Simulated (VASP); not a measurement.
# BeCo (P1) in VASP: notebook

Runs on BeCo. Level: PBE. Tasks: single point.

Program: VASP 6.6.1. These are calculated values, not measurements. Logs are shortened: lines on timing, memory, paths and dates and some standing lists are left out, and cuts for length are marked.

## 1. The cell of the first run

The typed cell holds 8 atoms: a = 4.508 Å, b = 4.599 Å, c = 3.733 Å, α = 89.15°, β = 91.14°, γ = 109.94°.

## 2. Single point, PBE, collinear spin, antiferromagnetic start

INCAR

```
PREC = Accurate
ENCUT = 520
EDIFF = 1E-6
ISMEAR = -1
SIGMA = 0.1
LREAL = F
LASPH = T
NELM = 150
ALGO = Normal
ISIF = 2
LWAVE = F
LCHARG = F
ISPIN = 2
MAGMOM = 0 0 0 0 3 -3 3 -3
LORBIT = 11
LMAXMIX = 4
GGA = PE
NBANDS = 36
```

KPOINTS

```
Automatic mesh
0
Gamma
  4 4 5
  0 0.5 0.5
```

POSCAR

```
BeCo
1.0
    2.5843350000      2.5739410000     -2.6483670000
   -2.6320430000      2.6534830000      2.6802010000
    2.6111550000     -0.0079370000      2.6672500000
Be Co
4 4
Direct
    0.0408080000      0.0311140000      0.9509450000
    0.4289650000      0.4333560000      0.0583330000
    0.7332760000      0.2313060000      0.5305090000
    0.2687370000      0.8305460000      0.5037200000
    0.2534700000      0.2593280000      0.5109760000
    0.7132540000      0.6736400000      0.4700510000
    0.5136350000      0.0073890000      0.9221460000
    0.9877660000      0.5595950000      0.0781870000
```

Potentials or basis: VASP PAW PBE potentials, release 64 (Be, Co).

Launch:

```
> cat potpaw_PBE.64/Be/POTCAR potpaw_PBE.64/Co/POTCAR > POTCAR
> mpirun -np 1 vasp_std > vasp.out
```

OUTCAR:

```text
PREC = Accurate
   ENCUT = 520
   EDIFF = 1E-6
   ISMEAR = -1
   LREAL = F
   LASPH = T
   NELM = 150
   ISIF = 2
   ISPIN = 2
   LORBIT = 11
   GGA = PE

 ion  position               nearest neighbor table
   1  0.041  0.031  0.951-   5 2.01   2 2.10   8 2.15   7 2.18   4 2.34   7 2.34   5 2.39   6 2.54
                             8 2.57   6 2.65
   2  0.429  0.433  0.058-   5 1.92   6 2.06   1 2.10   7 2.19   5 2.23   8 2.26   8 2.38   7 2.58
                             6 2.60
   3  0.733  0.231  0.531-   7 1.87   6 2.08   5 2.21   4 2.27   8 2.29   5 2.31   7 2.55   6 2.55
                             8 2.57
   4  0.269  0.831  0.504-   7 1.92   5 2.00   8 2.14   3 2.27   1 2.34   6 2.36   6 2.36   7 2.45
                             8 2.59   5 2.60
   5  0.253  0.259  0.511-   2 1.92   4 2.00   1 2.01   3 2.21   2 2.23   6 2.29   3 2.31   1 2.39
                             7 2.42   4 2.60   8 2.63   7 2.94   6 2.95   8 3.02
   6  0.713  0.674  0.470-   2 2.06   3 2.08   8 2.12   5 2.29   4 2.36   4 2.36   1 2.54   3 2.55
                             2 2.60   1 2.65   7 2.66   8 2.69   7 2.85   5 2.95
   7  0.514  0.007  0.922-   3 1.87   4 1.92   1 2.18   2 2.19   1 2.34   5 2.42   4 2.45   3 2.55
                             2 2.58   8 2.62   6 2.66   8 2.77   6 2.85   5 2.94
   8  0.988  0.560  0.078-   6 2.12   4 2.14   1 2.15   2 2.26   3 2.29   2 2.38   3 2.57   1 2.57
                             4 2.59   7 2.62   5 2.63   6 2.69   7 2.77   5 3.02

  LATTYP: Found a triclinic cell.
 ALAT       =     4.5075278624
 B/A-ratio  =     1.1597795476
 C/A-ratio  =     0.8280847688
 COS(alpha) =     0.0041589321
 COS(beta)  =     0.0199815545
 COS(gamma) =     0.5621872176

  Lattice vectors:

 A1 = (  -2.5843350000,  -2.5739410000,   2.6483670000)
 A2 = (   0.0477080000,  -5.2274240000,  -0.0318340000)
 A3 = (   2.6111550000,  -0.0079370000,   2.6672500000)

Analysis of symmetry for initial positions (statically):
=====================================================================
 Subroutine PRICEL returns:
 Original cell was already a primitive cell.

 Routine SETGRP: Setting up the symmetry group for a
 triclinic supercell.

 Subroutine GETGRP returns: Found  1 space group operations
 (whereof  1 operations were pure point group operations)
 out of a pool of  2 trial point group operations.

The static configuration has the point symmetry C_1 .

Analysis of symmetry for dynamics (positions and initial velocities):
=====================================================================
 Subroutine PRICEL returns:
 Original cell was already a primitive cell.

 Routine SETGRP: Setting up the symmetry group for a
 triclinic supercell.

 Subroutine GETGRP returns: Found  1 space group operations
 (whereof  1 operations were pure point group operations)
 out of a pool of  2 trial point group operations.

The dynamic configuration has the point symmetry C_1 .

Analysis of structural, dynamic, and magnetic symmetry:
=====================================================================
 Subroutine PRICEL returns:
 Original cell was already a primitive cell.

 Routine SETGRP: Setting up the symmetry group for a
 triclinic supercell.

 Subroutine GETGRP returns: Found  1 space group operations
 (whereof  1 operations were pure point group operations)
 out of a pool of  2 trial point group operations.

The overall configuration has the point symmetry C_1 .

 Subroutine INISYM returns: Found  1 space group operations
 (whereof  1 operations are pure point group operations),
 and found     1 'primitive' translations

----------------------------------------------------------------------------------------

                                     Primitive cell

  volume of cell :      72.7233

  direct lattice vectors                    reciprocal lattice vectors
     2.584335000  2.573941000 -2.648367000     0.097613477  0.192768132 -0.094986940
    -2.632043000  2.653483000  2.680201000    -0.094114581  0.189875350  0.092700272
     2.611155000 -0.007937000  2.667250000     0.191493975  0.000606113  0.187453130

  length of vectors
     4.507527862  4.599141201  3.732615168     0.236030638  0.231308330  0.267971987

  position of ions in fractional coordinates (direct lattice)
[... 78 lines left out ...]
   ions per type =               4   4
   NGX,Y,Z   is equivalent  to a cutoff of  13.28, 13.01, 12.47 a.u.
   NGXF,Y,Z  is equivalent  to a cutoff of  26.55, 26.03, 24.94 a.u.
 SYSTEM =  unknown system
   PREC   = accura    normal or accurate (medium, high low for compatibility)
   ISTART =      0    job   : 0-new  1-cont  2-samecut
   ICHARG =      2    charge: 1-file 2-atom 10-const
   ISPIN  =      2    spin polarized calculation?
   LNONCOLLINEAR =      F non collinear calculations
   LSORBIT =      F    spin-orbit coupling
   LASPH  =      T    aspherical Exc in radial PAW
   ENCUT  =  520.0 eV  38.22 Ry    6.18 a.u.   8.38  8.55  6.94*2*pi/ulx,y,z
   NELM   =    150;   NELMIN=  2; NELMDL= -5     # of ELM steps
   EDIFF  = 0.1E-05   stopping-criterion for ELM
   LREAL  =      F    real-space projection
   EDIFFG = 0.1E-04   stopping-criterion for IOM
   NSW    =      0    number of steps for IOM
   IBRION =     -1    ionic relax: 0-MD 1-quasi-New 2-CG
   NFREE  =      0    steps in history (QN), initial steepest desc. (CG)
   ISIF   =      2    stress and relaxation
   ISYM   =      2    0-nonsym 1-usesym 2-fastsym
   POTIM  = 0.5000    time-step for ionic-motion
   TEBEG  =    0.0;   TEEND  =   0.0 temperature during run
   PSTRESS=    0.0 pullay stress
   NELECT =      44.0000    total number of electrons
   NUPDOWN=      -1.0000    fix difference up-down
   EMIN   =  10.00;   EMAX   =-10.00  energy-range for DOS
   EFERMI =   0.00;   METHOD = LEGACY
   ISMEAR =    -1;   SIGMA  =   0.10  broadening in eV -4-tet -1-fermi 0-gaus
   EFERMI_NEDOS =   21; number of points for ismear=-14 and -15
   IALGO  =     38    algorithm
   IMIX   =      4    mixing-type and parameters
     AMIX     =   0.40;   BMIX     =  1.00
     AMIX_MAG =   1.60;   BMIX_MAG =  1.00
  volume/ion in A,a.u.               =       9.09        61.35
  Fermi-wavevector in a.u.,A,eV,Ry     =   1.384632  2.616576 26.085185  1.917207
  Thomas-Fermi vector in A             =   2.509118
   LORBIT       =     11    0 simple, 1 ext, 2 COOP (PROOUT), +10 PAW based schemes
   GGA     = PE    functional components
   LHFCALC =     F    Hartree Fock is set to
   AEXX    =    0.0000 exact exchange contribution
   IVDW    =     0    specifies the selected vdW correction
   LEPSILON=     F    determine dielectric tensor
   LRPA    =     F    only Hartree local field effects (RPA)
 spin polarized calculation
  energy-cutoff  :      520.00
  volume of cell :       72.72
 maximum number of plane-waves:      1973
 NGX is ok and might be reduce to    36
   NGX = 17   NGY = 17   NGZ = 13

 number of electron      44.0000003 magnetization      -2.2903061

 Free energy of the ion-electron system (eV)
  ---------------------------------------------------
  ext. energy  EPLUGINS =         0.00000000
  ---------------------------------------------------
  free energy    TOTEN  =       -42.57359353 eV

  energy without entropy =      -42.38449095  energy(sigma->0) =      -42.47904224

 E-fermi :   8.6569     XC(G=0): -12.2961

 val. band max:        8.6560483795   @ k =   0.5000   0.3750   0.5000
 cond. band min:       8.6705049732   @ k =   0.2500   0.3750   0.3000
 fundamental gap:      0.0144565937
 Fermi energy:         8.6569162317

 spin component 1

 k-point     1 :       0.0000    0.1250    0.1000
  band No.  band energies     occupation
      1      -0.6755      1.00000
      2       3.7397      1.00000
      3       4.0564      1.00000
      4       4.6097      1.00000
      5       5.0772      1.00000
      6       5.4234      1.00000
[... 877 lines left out ...]
     33      17.5114      0.00000
     34      18.6005      0.00000

 [... further k-points ...]

 spin component 2

 k-point     1 :       0.0000    0.1250    0.1000
  band No.  band energies     occupation
      1      -0.6590      1.00000
      2       3.6527      1.00000
      3       3.8871      1.00000
      4       4.2276      1.00000
      5       4.8754      1.00000
      6       4.9899      1.00000
[... 877 lines left out ...]
     33      17.4190      0.00000
     34      18.5973      0.00000

 [... further k-points ...]

 [bands above 34 left out]

------------------------ aborting loop because EDIFF is reached ----------------------------------------

  FORCE on cell =-STRESS in cart. coord.  units (eV):
  Direction    XX          YY          ZZ          XY          YZ          ZX
  --------------------------------------------------------------------------------------
  -------------------------------------------------------------------------------------
  Total        5.3653786      6.4973833      4.2795007     -1.7434907     -1.7157776      3.3066463
  in kB      118.2053983    143.1447494     94.2822710    -38.4110853    -37.8005323     72.8491809
  external PRESSURE =     118.5441396 kB  Pullay stress =       0.0000000 kB

 VOLUME and BASIS-vectors are now :
 -----------------------------------------------------------------------------
  energy-cutoff  :      520.00
  volume of cell :       72.72
      direct lattice vectors                 reciprocal lattice vectors
     2.584335000  2.573941000 -2.648367000     0.097613477  0.192768132 -0.094986940
    -2.632043000  2.653483000  2.680201000    -0.094114581  0.189875350  0.092700272
     2.611155000 -0.007937000  2.667250000     0.191493975  0.000606113  0.187453130

 POSITION                                       TOTAL-FORCE (eV/Angst)
 -----------------------------------------------------------------------------------
      2.50663      0.18005      2.51173         0.253497     -1.126128      1.479558
      0.12029      2.25357      0.18101        -2.154766      1.688408     -1.762376
      2.67146      2.49697      0.09296        -0.610013      1.073560     -2.227383
     -0.17624      2.89155      2.85786         0.071396     -1.881321     -1.655396
      1.30673      1.33648      1.38667        -1.580580     -0.640185      1.571426
      1.29761      3.61964      1.17028        -0.100815      2.919717      3.117775
      3.71582      1.33435      1.11910         4.632335     -0.744449      2.605193
      1.28400      4.02671     -0.90760        -0.511052     -1.289603     -3.128797
 -----------------------------------------------------------------------------------
    total drift:                                0.000022      0.000267     -0.000984

  FREE ENERGIE OF THE ION-ELECTRON SYSTEM (eV)
  ---------------------------------------------------
  free  energy   TOTEN  =       -42.5735935331 eV

  energy  without entropy=      -42.3844909513  energy(sigma->0) =      -42.47904224

 total charge

# of ion       s       p       d       tot
------------------------------------------
    1        0.463   0.724   0.000   1.188
    2        0.499   0.781   0.000   1.280
    3        0.487   0.764   0.000   1.251
    4        0.489   0.777   0.000   1.266
    5        0.527   0.605   7.554   8.686
    6        0.506   0.554   7.391   8.451
    7        0.503   0.551   7.539   8.593
    8        0.489   0.529   7.390   8.408
--------------------------------------------------
tot          3.964   5.285  29.874  39.123

 magnetization (x)

# of ion       s       p       d       tot
------------------------------------------
    1        0.004   0.026   0.000   0.029
    2        0.007   0.025   0.000   0.033
    3        0.005   0.024   0.000   0.029
    4        0.006   0.023   0.000   0.029
    5        0.003   0.011  -0.231  -0.217
    6       -0.002   0.004  -1.023  -1.021
    7        0.001   0.010  -0.269  -0.258
    8       -0.002   0.007  -0.955  -0.950
--------------------------------------------------
tot          0.023   0.129  -2.478  -2.326
```

Run time: 4 min. Hardware: 1 thread of Intel Xeon Platinum 8259CL at 2.50GHz (Skylake/Cascade Lake), shared host; peak memory 0.3 GiB.

What came out:

- Free energy: -42.5736 eV
- Pressure: 11.9 GPa
- Largest force: 5.367 eV/Å
- Net moment: -2.29 μB per cell
- Site moments: Be +0.03; Co -0.22, -1.02, -0.26, -0.95 μB
- Valence electrons inside the program's atomic spheres: Be 1.19, 1.28, 1.25, 1.27; Co 8.69, 8.45, 8.59, 8.41

Forces in eV/Å, atoms in the order of the input:
```
Be   0.253 -1.126  1.480
Be  -2.155  1.688 -1.762
Be  -0.610  1.074 -2.227
Be   0.071 -1.881 -1.655
Co  -1.581 -0.640  1.571
Co  -0.101  2.920  3.118
Co   4.632 -0.744  2.605
Co  -0.511 -1.290 -3.129
```

Stress tensor (GPa, compression positive):
```
11.82 -3.84  7.28
-3.84 14.31 -3.78
 7.28 -3.78  9.43
```

Caveat: the k points lie up to 0.37 Å⁻¹ apart; forces of over 1 eV/Å act on the atoms, so gaps and moduli don't describe the material at rest.

## 3. Single point, PBE

INCAR

```
SYSTEM = BeCo
ALGO = Normal
EDIFF = 1E-7
ENCUT = 520
GGA = PE
ISIF = 2
ISMEAR = -1
LASPH = .True.
LCHARG = .False.
LREAL = .False.
LWAVE = .False.
NBANDS = 32
NELM = 100
PREC = Accurate
SIGMA = 0.1
```

KPOINTS is that of step 2.

POSCAR is that of step 2.

Potentials or basis: VASP PAW PBE potentials, release 64 (Be, Co).

Launch:

```
> cat potpaw_PBE.64/Be/POTCAR potpaw_PBE.64/Co/POTCAR > POTCAR
> mpirun -np 1 vasp_std > vasp.out
```

Wall time 1.9 min (1 thread of Intel Xeon Platinum 8259CL at 2.50GHz (Skylake/Cascade Lake), shared host); peak memory 0.22 GiB.

The run converged. Its results:

```
Free energy            : -42.4698 eV
Pressure               : 10.5 GPa
Largest force          : 5.435 eV/Å
Band gap on the k mesh : zero (band 22 reaches 8.70 eV, above the bottom of band 23 at 8.35 eV)
```

Forces on the atoms (eV/Å):
```
Be   0.232 -1.157  1.500
Be  -2.190  1.739 -1.698
Be  -0.607  1.113 -2.238
Be   0.108 -1.941 -1.737
Co  -1.575 -0.623  1.590
Co  -0.141  2.897  3.182
Co   4.661 -0.782  2.684
Co  -0.488 -1.246 -3.283
```

Stress tensor (GPa, compression positive):
```
10.35 -3.78  7.69
-3.78 12.49 -4.03
 7.69 -4.03  8.65
```

Levels at points of the mesh, in eV from the Fermi level:
| k point | band 19 | band 20 | band 21 | band 22 | band 23 | band 24 | band 25 | band 26 |
| --- | --- | --- | --- | --- | --- | --- | --- | --- |
| (0.00, 0.12, 0.10) | -0.51 | -0.37 | -0.23 | 0.01 | 0.30 | 0.64 | 1.03 | 1.84 |

Caveat: the k points lie up to 0.37 Å⁻¹ apart; forces of over 1 eV/Å act on the atoms, so gaps and moduli don't describe the material at rest.
